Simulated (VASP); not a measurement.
# Si5Sn in VASP: a series of runs, part 2 of 3

VASP 6.6.1. Earlier steps stand in the parts before.

## (4) Single point, PBE

File INCAR:

```
PREC = Accurate ; ENCUT = 520
EDIFF = 1E-6 ; ISMEAR = -1
SIGMA = 0.2585 ; LREAL = Auto
LASPH = T ; NELM = 100
ALGO = Normal ; ISIF = 2
LWAVE = F ; LCHARG = F
GGA = PE ; ISYM = 0
NBANDS = 66
```

File KPOINTS:

```
Automatic mesh
0
Gamma
  1 1 1
  0.25 0.25 0.25
```

File POSCAR:

```
Si5Sn
1.0
    7.5203950000     -0.0852670000     -0.0251750000
   -0.0852670000      6.9258340000      0.0495830000
   -0.0251750000      0.0495830000      7.2173390000
Si Sn
15 3
Direct
    0.7373784006      0.3766869398      0.5683365064
    0.2464573987      0.7256163674      0.5443836473
    0.3161217129      0.6175846834      0.2742623927
    0.4761661677      0.5578240442      0.9997888271
    0.7206395806      0.2170567436      0.8490773091
    0.2592869382      0.2228062804      0.3820524635
    0.8335347951     -0.1780282091      0.8811454486
    1.0145118215      0.9959763679      0.2099588004
    1.0135870827      0.0068790449      0.6570277454
    1.0430130203      0.4941710972     -0.1170440564
    0.6081892171      0.7152704435      0.3979814318
    0.1456712096      0.1246655821     -0.0631906054
    0.8960044760      0.6938582443      0.5256155128
    0.3790261702      1.0276908756      0.6489929304
    0.5732436381      0.8247884995      0.7433703641
    0.8997966405      0.4208732024      0.2400222886
    0.6083961619      0.1009349530      0.1573399442
    0.3112157135      0.4216763737      0.6951347132
```

Potentials or basis: VASP PAW PBE potentials, release 64 (Si, Sn_d).

Run with:

```bash
> cat potpaw_PBE.64/Si/POTCAR potpaw_PBE.64/Sn_d/POTCAR > POTCAR
> mpirun -np 1 vasp_std > vasp.out
```

OUTCAR:

```text
PREC = Accurate
   ENCUT = 520
   EDIFF = 1E-6
   ISMEAR = -1
   LREAL = Auto
   LASPH = T
   NELM = 100
   ISIF = 2
   GGA = PE
   ISYM = 0

 ion  position               nearest neighbor table
   1  0.737  0.377  0.568-   5 2.30  13 2.49  16 2.68  11 2.82  18 3.36
   2  0.246  0.726  0.544-   3 2.17  18 2.41  14 2.42  13 2.64   9 2.78  15 2.91  11 2.93
   3  0.316  0.618  0.274-   2 2.17   4 2.37  11 2.45   6 2.86  18 3.31  16 3.39
   4  0.476  0.558  1.000-   3 2.37  18 2.69  15 2.69
   5  0.721  0.217  0.849-   1 2.30  17 2.50   7 2.89  15 3.02   9 3.02  10 3.07  16 3.43
   6  0.259  0.223  0.382-  14 2.51  18 2.68   8 2.70   3 2.86   9 3.07  16 3.22  17 3.23
   7  0.834  0.822  0.881-  15 2.19   9 2.45  13 2.77  10 2.79   5 2.89   8 2.98  12 3.14  17 3.30

   8  0.015  0.996  0.210-  12 2.36   6 2.70   7 2.98  16 3.10  17 3.18
   9  0.014  0.007  0.657-  12 2.39   7 2.45  13 2.52  14 2.75   2 2.78   5 3.02   6 3.07
  10  0.043  0.494  0.883-  18 2.50  12 2.71   7 2.79  16 2.83   5 3.07  13 3.12
  11  0.608  0.715  0.398-  13 2.35   3 2.45  15 2.63   1 2.82   2 2.93  17 3.17  16 3.25
  12  0.146  0.125  0.937-   8 2.36   9 2.39  10 2.71  14 2.83  18 2.94   7 3.14
  13  0.896  0.694  0.526-  11 2.35   1 2.49   9 2.52   2 2.64   7 2.77  16 2.82  15 3.06  10 3.12

  14  0.379  0.028  0.649-  15 2.15   2 2.42   6 2.51   9 2.75  18 2.81  12 2.83
  15  0.573  0.825  0.743-  14 2.15   7 2.19  11 2.63   4 2.69   2 2.91   5 3.02  13 3.06  18 3.40

  16  0.900  0.421  0.240-   1 2.68  13 2.82  10 2.83   8 3.10  17 3.14   6 3.22  11 3.25   3 3.39
                             5 3.43
  17  0.608  0.101  0.157-   5 2.50  16 3.14  11 3.17   8 3.18   6 3.23   7 3.30
  18  0.311  0.422  0.695-   2 2.41  10 2.50   6 2.68   4 2.69  14 2.81  12 2.94   3 3.31   1 3.36
                            15 3.40

IMPORTANT INFORMATION: All symmetrisations will be switched off!
NOSYMM: (Re-)initialisation of all symmetry stuff for point group C_1.

----------------------------------------------------------------------------------------

                                     Primitive cell

  volume of cell :     375.8400

  direct lattice vectors                    reciprocal lattice vectors
     7.520395000 -0.085267000 -0.025175000     0.132991782  0.001634080  0.000452666
    -0.085267000  6.925834000  0.049583000     0.001634080  0.144414123 -0.000986423
    -0.025175000  0.049583000  7.217339000     0.000452666 -0.000986423  0.138563577

  length of vectors
     7.520920502  6.926536330  7.217553221     0.133002591  0.144426736  0.138567827

  position of ions in fractional coordinates (direct lattice)
     0.737378401  0.376686940  0.568336506
     0.246457399  0.725616367  0.544383647
     0.316121713  0.617584683  0.274262393
     0.476166168  0.557824044  0.999788827
     0.720639581  0.217056744  0.849077309
     0.259286938  0.222806280  0.382052464
[... 10 lines left out ...]
     0.608396162  0.100934953  0.157339944
     0.311215713  0.421676374  0.695134713

  ion indices of the primitive-cell ions
   primitive index   ion index
                 1           1
                 2           2
                 3           3
                 4           4
                 5           5
                 6           6
[... 10 lines left out ...]
                17          17
                18          18

----------------------------------------------------------------------------------------

 KPOINTS: Automatic mesh

Automatic generation of k-mesh.
 Grid dimensions read from file:
 generate k-points for:    1    1    1

 Generating k-lattice:

  Cartesian coordinates                     Fractional coordinates (reciprocal lattice)
     0.132991782  0.001634080  0.000452666     1.000000000  0.000000000 -0.000000000
     0.001634080  0.144414123 -0.000986423     0.000000000  1.000000000 -0.000000000
     0.000452666 -0.000986423  0.138563577    -0.000000000 -0.000000000  1.000000000

  Length of vectors
     0.133002591  0.144426736  0.138567827

  Shift w.r.t. Gamma in fractional coordinates (k-lattice)
     0.250000000  0.250000000  0.250000000

 Subroutine IBZKPT returns following result:
 ===========================================

 Found      1 irreducible k-points:

 Following reciprocal coordinates:
            Coordinates               Weight
  0.250000  0.250000  0.250000      2.000000
   k-points           NKPTS =      1   k-points in BZ     NKDIM =      1   number of bands    NBANDS=     66
   number of dos      NEDOS =    301   number of ions     NIONS =     18
   total plane-waves  NPLWV = 163296
   dimension x,y,z NGX =    56 NGY =   54 NGZ =   54
   dimension x,y,z NGXF=   112 NGYF=  108 NGZF=  108
   ions per type =              15   3
   NGX,Y,Z   is equivalent  to a cutoff of  12.38, 12.96, 12.44 a.u.
   NGXF,Y,Z  is equivalent  to a cutoff of  24.76, 25.92, 24.88 a.u.
 SYSTEM =  unknown system
   PREC   = accura    normal or accurate (medium, high low for compatibility)
   ISTART =      0    job   : 0-new  1-cont  2-samecut
   ICHARG =      2    charge: 1-file 2-atom 10-const
   ISPIN  =      1    spin polarized calculation?
   LNONCOLLINEAR =      F non collinear calculations
   LSORBIT =      F    spin-orbit coupling
   LASPH  =      T    aspherical Exc in radial PAW
   ENCUT  =  520.0 eV  38.22 Ry    6.18 a.u.  13.98 12.88 13.42*2*pi/ulx,y,z
   NELM   =    100;   NELMIN=  2; NELMDL= -5     # of ELM steps
   EDIFF  = 0.1E-05   stopping-criterion for ELM
   LREAL  =      T    real-space projection
   EDIFFG = 0.1E-04   stopping-criterion for IOM
   NSW    =      0    number of steps for IOM
   IBRION =     -1    ionic relax: 0-MD 1-quasi-New 2-CG
   NFREE  =      0    steps in history (QN), initial steepest desc. (CG)
   ISIF   =      2    stress and relaxation
   ISYM   =      0    0-nonsym 1-usesym 2-fastsym
   POTIM  = 0.5000    time-step for ionic-motion
   TEBEG  =    0.0;   TEEND  =   0.0 temperature during run
   PSTRESS=    0.0 pullay stress
   NELECT =     102.0000    total number of electrons
   NUPDOWN=      -1.0000    fix difference up-down
   EMIN   =  10.00;   EMAX   =-10.00  energy-range for DOS
   EFERMI =   0.00;   METHOD = LEGACY
   ISMEAR =    -1;   SIGMA  =   0.26  broadening in eV -4-tet -1-fermi 0-gaus
   EFERMI_NEDOS =   21; number of points for ismear=-14 and -15
   IALGO  =     38    algorithm
   IMIX   =      4    mixing-type and parameters
     AMIX     =   0.40;   BMIX     =  1.00
     AMIX_MAG =   1.60;   BMIX_MAG =  1.00
  volume/ion in A,a.u.               =      20.88       140.91
  Fermi-wavevector in a.u.,A,eV,Ry     =   1.059922  2.002962 15.285255  1.123435
  Thomas-Fermi vector in A             =   2.195285
   LORBIT       =      0    0 simple, 1 ext, 2 COOP (PROOUT), +10 PAW based schemes
   GGA     = PE    functional components
   LHFCALC =     F    Hartree Fock is set to
   AEXX    =    0.0000 exact exchange contribution
   IVDW    =     0    specifies the selected vdW correction
   LEPSILON=     F    determine dielectric tensor
   LRPA    =     F    only Hartree local field effects (RPA)
 non-spin polarized calculation
  energy-cutoff  :      520.00
  volume of cell :      375.84
 maximum number of plane-waves:     10128
 NGX is ok and might be reduce to    56
   NGX = 27   NGY = 25   NGZ = 27

 number of electron     102.0000020 magnetization

 Free energy of the ion-electron system (eV)
  ---------------------------------------------------
  ext. energy  EPLUGINS =         0.00000000
  ---------------------------------------------------
  free energy    TOTEN  =       -80.94886666 eV

  energy without entropy =      -79.12721770  energy(sigma->0) =      -80.03804218

 E-fermi :   6.6320     XC(G=0):  -9.8445

 val. band max:        6.5397658981   @ k =   0.2500   0.2500   0.2500
 cond. band min:       6.8283235056   @ k =   0.2500   0.2500   0.2500
 fundamental gap:      0.2885576075
 Fermi energy:         6.6320113294

 k-point     1 :       0.2500    0.2500    0.2500
  band No.  band energies     occupation
      1     -15.0755      2.00000
      2     -15.0135      2.00000
      3     -14.9921      2.00000
      4     -14.9870      2.00000
      5     -14.9645      2.00000
      6     -14.9531      2.00000
[... 55 lines left out ...]
     62       8.8270      0.00041
     63       9.1004      0.00014
 [bands above 63 left out]

------------------------ aborting loop because EDIFF is reached ----------------------------------------

  FORCE on cell =-STRESS in cart. coord.  units (eV):
  Direction    XX          YY          ZZ          XY          YZ          ZX
  --------------------------------------------------------------------------------------
  -------------------------------------------------------------------------------------
  Total       -1.5870786      2.6544069      4.3199341      3.6866174      8.5907256      6.3694081
  in kB       -6.7655951     11.3155341     18.4155496     15.7157688     36.6216082     27.1523012
  external PRESSURE =       7.6551629 kB  Pullay stress =       0.0000000 kB

 VOLUME and BASIS-vectors are now :
 -----------------------------------------------------------------------------
  energy-cutoff  :      520.00
  volume of cell :      375.84
      direct lattice vectors                 reciprocal lattice vectors
     7.520395000 -0.085267000 -0.025175000     0.132991782  0.001634080  0.000452666
    -0.085267000  6.925834000  0.049583000     0.001634080  0.144414123 -0.000986423
    -0.025175000  0.049583000  7.217339000     0.000452666 -0.000986423  0.138563577

 POSITION                                       TOTAL-FORCE (eV/Angst)
 -----------------------------------------------------------------------------------
      5.49895      2.57418      4.10199        -0.430561      0.825730     -0.213837
      1.77788      5.03148      3.95877        -1.404266      2.827293      0.684581
      2.31780      4.26393      2.00211         0.115204     -1.027376     -2.403610
      3.50822      3.87237      7.23149         0.354198      0.119821     -0.171660
      5.37961      1.48395      6.12070         1.330416     -0.208872     -0.554948
      1.92132      1.53995      2.76192        -0.194111     -0.580175     -0.724859
[... 10 lines left out ...]
      4.56281      0.65498      1.12526        -0.308201     -0.179310      1.383993
      2.28701      2.92839      5.03010         1.692288     -1.587725      0.627299
 -----------------------------------------------------------------------------------
    total drift:                               -0.002470     -0.003105     -0.006945

  FREE ENERGIE OF THE ION-ELECTRON SYSTEM (eV)
  ---------------------------------------------------
  free  energy   TOTEN  =       -80.9488666615 eV

  energy  without entropy=      -79.1272176951  energy(sigma->0) =      -80.03804218
```

Run time: 80 s. Hardware: 1 thread of Intel Xeon 8259CL, shared host; peak memory 0.36 GiB.

What came out:

- Free energy: -80.9489 eV
- Pressure: 0.8 GPa
- Largest force: 3.230 eV/Å

Forces in eV/Å, atoms in the order of the input:
```
Si  -0.431  0.826 -0.214
Si  -1.404  2.827  0.685
Si   0.115 -1.027 -2.404
Si   0.354  0.120 -0.172
Si   1.330 -0.209 -0.555
Si  -0.194 -0.580 -0.725
Si   1.928  0.191  0.824
Si   0.118  0.156  0.710
Si  -0.195  0.728 -0.091
Si  -1.852 -0.243  0.953
Si  -0.206 -0.162  0.614
Si   0.278  0.200 -0.828
Si   0.955 -0.050  0.694
Si  -2.063  1.319 -0.485
Si  -0.187 -1.973 -0.142
Sn   0.068 -0.356 -0.874
Sn  -0.308 -0.179  1.384
Sn   1.692 -1.588  0.627
```

Caveat: the k points lie up to 0.91 Å⁻¹ apart, too coarse for converged energies, forces and pressures; the atoms stand as in a frame of molecular dynamics; so wide a smearing shifts energies and pressures; spin-orbit coupling is left out, which moves the levels of the heavy elements.

## (5) Single point, PBE

File INCAR:

```
ALGO = Normal
EDIFF = 1E-6
ENCUT = 520
GGA = PE
ISIF = 2
ISMEAR = -1
ISYM = 0
LASPH = T
LCHARG = F
LREAL = Auto
LWAVE = F
NBANDS = 66
NELM = 60
PREC = Accurate
SIGMA = 0.1861
```

KPOINTS is that of step 4.

File POSCAR:

```
Si5Sn
1.0
    7.5203950000     -0.0852670000     -0.0251750000
   -0.0852670000      6.9258340000      0.0495830000
   -0.0251750000      0.0495830000      7.2173390000
Si Sn
15 3
Direct
    0.6817877303      0.3432046858      0.5289375888
    0.2171539142      0.7979073617      0.4380156189
    0.2677973339      0.5225629097      0.1778494208
    0.5478215122      0.5066279376      1.0312022580
    0.7434119132      0.1509483039      0.7875402451
    0.3055195628      0.1975531351      0.3370816000
    0.8356127298      0.8588978665      0.8972055792
    0.0001095632      1.0183059589      0.2644315438
   -0.0083519606      0.0407798317      0.6037252446
    0.0134589366      0.5632937808      0.9190525806
    0.6049744995      0.6313424639      0.4299711264
    0.1221922093      0.1290616448      0.9733060793
    0.9132801005      0.6420267017      0.6173747993
    0.3353385500     -0.0285454240      0.7424960246
    0.5547470487      0.7073133950      0.7684782490
    0.9056434297      0.4298527620      0.2470730811
    0.5520170290      0.1220188159      0.1304836824
    0.3198565408      0.4054335225      0.7143765560
```

Run with:

```bash
> cat potpaw_PBE.64/Si/POTCAR potpaw_PBE.64/Sn_d/POTCAR > POTCAR
> mpirun -np 1 vasp_std > vasp.out
```

It took 84 s on 1 thread of Intel Xeon 8259CL, shared host; peak memory 0.36 GiB.

It converged, with:

```
Free energy   : -81.8588 eV
Pressure      : -1.7 GPa
Largest force : 2.417 eV/Å
```

Forces in eV/Å, atoms in the order of the input:
```
Si  -0.071 -1.411  0.236
Si  -0.398 -0.475 -0.392
Si  -0.044  0.705  0.309
Si  -0.126  0.217  0.777
Si  -0.175  0.916  0.125
Si  -1.702  0.457  0.909
Si   0.736 -0.951 -0.004
Si   0.322 -0.403  0.047
Si   0.651 -0.656  0.762
Si   0.912 -0.364  0.683
Si  -0.253  2.392  0.239
Si   0.110  0.010 -0.876
Si  -0.730  0.530 -1.196
Si  -0.881 -0.189 -0.275
Si   0.929  1.007 -0.383
Sn  -0.064 -0.463 -0.328
Sn   1.359 -0.636 -0.374
Sn  -0.574 -0.685 -0.259
```

Stress tensor (GPa, compression positive):
```
-4.44  2.41  0.52
 2.41  1.86  2.57
 0.52  2.57 -2.42
```

Levels at points of the mesh, in eV from the Fermi level:
```tsv
k point	band 47	band 48	band 49	band 50	band 51	band 52	band 53	band 54	band 55	band 56
(0.25, 0.25, 0.25)	-1.17	-0.95	-0.65	-0.36	-0.22	0.22	0.40	0.59	0.82	1.01
```

Caveat: the k points lie up to 0.91 Å⁻¹ apart, too coarse for converged energies, forces and pressures; the atoms stand as in a frame of molecular dynamics; spin-orbit coupling is left out, which moves the levels of the heavy elements.

(Part 2 of 3 ends here.)
